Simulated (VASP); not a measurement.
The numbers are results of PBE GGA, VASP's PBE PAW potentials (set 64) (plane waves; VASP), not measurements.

A VASP calculation is set up with these files.

**INCAR**
```
ALGO=Normal
EDIFF=1E-7
ENCUT=520
GGA=PE
ICHARG=11
ISMEAR=0
LASPH=T
LCHARG=F
LMAXMIX=4
LORBIT=11
LREAL=F
LWAVE=F
NELM=100
PREC=Accurate
SIGMA=0.05
SYSTEM=Ge
```

### POSCAR
```
Ge
1
    0.0000000000     2.8794735311     2.8794735311
    2.8794735311     0.0000000000     2.8794735311
    2.8794735311     2.8794735311     0.0000000000
Ge
2
Direct
  0.0000000000   0.0000000000   0.0000000000
  0.2500000000   0.2500000000   0.2500000000
```

**KPOINTS**
```
k-points along high-symmetry lines
15
Line-mode
Reciprocal
  0.000000   0.000000   0.000000 ! GAMMA
  0.500000   0.000000   0.500000 ! X

  0.500000   0.000000   0.500000 ! X
  0.625000   0.250000   0.625000 ! U

  0.375000   0.375000   0.750000 ! K
  0.000000   0.000000   0.000000 ! GAMMA

  0.000000   0.000000   0.000000 ! GAMMA
  0.500000   0.500000   0.500000 ! L

  0.500000   0.500000   0.500000 ! L
  0.500000   0.250000   0.750000 ! W

  0.500000   0.250000   0.750000 ! W
  0.500000   0.000000   0.500000 ! X
```

POTCAR, in this order: Ge_d (PBE.64 set). Program: vasp_std. Read from the step before: CHGCAR.

The run wrote:

OUTCAR:
```
 ion  position               nearest neighbor table
   1  0.000  0.000  0.000-   2 2.49   2 2.49   2 2.49   2 2.49
   2  0.250  0.250  0.250-   1 2.49   1 2.49   1 2.49   1 2.49
  LATTYP: Found a face centered cubic cell.
 ALAT       =     5.7589470622
 Subroutine PRICEL returns:
 Original cell was already a primitive cell.
 Subroutine GETGRP returns: Found 48 space group operations
The static configuration has the point symmetry T_d .
 The point group associated with its full space group is O_h .
The dynamic configuration has the point symmetry T_d .
 Subroutine INISYM returns: Found 48 space group operations
   k-points           NKPTS =     90   k-points in BZ     NKDIM =     90   number of bands    NBANDS=     18
   number of dos      NEDOS =    301   number of ions     NIONS =      2
   total plane-waves  NPLWV =  27000
   dimension x,y,z NGX =    30 NGY =   30 NGZ =   30
   dimension x,y,z NGXF=    60 NGYF=   60 NGZF=   60
   ions per type =               2
   PREC   = accura    normal or accurate (medium, high low for compatibility)
   ISTART =      0    job   : 0-new  1-cont  2-samecut
   ICHARG =     11    charge: 1-file 2-atom 10-const
   ISPIN  =      1    spin polarized calculation?
   LNONCOLLINEAR =      F non collinear calculations
   LSORBIT =      F    spin-orbit coupling
   INIWAV =      1    electr: 0-lowe 1-rand  2-diag
...
```

File OSZICAR:
```
       N       E                     dE             d eps       ncg     rms          rms(c)
DAV:   1     0.162628219828E+03    0.16263E+03   -0.15478E+04  3268   0.414E+03
DAV:   2     0.133254575692E+02   -0.14930E+03   -0.14720E+03  3256   0.530E+02
DAV:   3    -0.661177622291E+01   -0.19937E+02   -0.19589E+02  3564   0.145E+02
DAV:   4    -0.727593474459E+01   -0.66416E+00   -0.65832E+00  3650   0.297E+01
DAV:   5    -0.728855862157E+01   -0.12624E-01   -0.12589E-01  3642   0.419E+00
DAV:   6    -0.728893325584E+01   -0.37463E-03   -0.37456E-03  3672   0.639E-01
DAV:   7    -0.728895058725E+01   -0.17331E-04   -0.17331E-04  4088   0.130E-01
DAV:   8    -0.728895109671E+01   -0.50947E-06   -0.50915E-06  3712   0.183E-02
DAV:   9    -0.728895112250E+01   -0.25786E-07   -0.25793E-07  2794   0.381E-03
   1 F= -.72889511E+01 E0= -.72868737E+01  d E =-.415485E-02
```

File OUTCAR:
```
 val. band max:        4.4883555574   @ k =   0.0000   0.0000   0.0000

 cond. band min:       4.5163375103   @ k =   0.5000   0.5000   0.5000



 k-point     1 :       0.0000    0.0000    0.0000
  band No.  band energies     occupation
      1     -20.2590      2.00000
      2     -20.2590      2.00000
      3     -20.2590      2.00000
      4     -20.2268      2.00000
      5     -20.2268      2.00000
      6     -20.0432      2.00000
      7     -20.0432      2.00000
      8     -20.0432      2.00000
      9     -20.0341      2.00000
     10     -20.0341      2.00000
     11      -7.8895      2.00000
     12       4.0462      2.00000
     13       4.4883      1.24210
     14       4.4884      1.24189
     15       4.4884      1.24189
     16       7.0182      0.00000
     17       7.0182      0.00000
     18       7.0182      0.00000

 k-point     2 :       0.0357    0.0000    0.0357
  band No.  band energies     occupation
      1     -20.2599      2.00000
      2     -20.2594      2.00000
      3     -20.2594      2.00000
      4     -20.2261      2.00000
      5     -20.2247      2.00000
      6     -20.0483      2.00000
      7     -20.0426      2.00000
      8     -20.0426      2.00000
      9     -20.0347      2.00000
     10     -20.0305      2.00000
     11      -7.8697      2.00000
     12       3.5730      2.00000
     13       4.3943      1.99701
     14       4.3943      1.99701
     15       4.9550      0.00000
     16       6.9519      0.00000
     17       7.1376      0.00000
     18       7.1376      0.00000

 k-point     3 :       0.0714    0.0000    0.0714
  band No.  band energies     occupation
      1     -20.2620      2.00000
      2     -20.2607      2.00000
      3     -20.2607      2.00000
      4     -20.2242      2.00000
      5     -20.2192      2.00000
      6     -20.0573      2.00000
      7     -20.0407      2.00000
      8     -20.0407      2.00000
      9     -20.0364      2.00000
     10     -20.0256      2.00000
...
```

The density is held fixed in this step, so its total energy and stress have no physical meaning.

The compound is Ge in the diamond structure. It was relaxed first, which changed the volume by +5 %. At this level, without spin-orbit coupling, it has no gap: bands 13 to 15 meet at Γ and are partly filled there. The log counts all three as valence bands, so its "val. band max" and "cond. band min" don't give a true gap. Real germanium is a semiconductor.
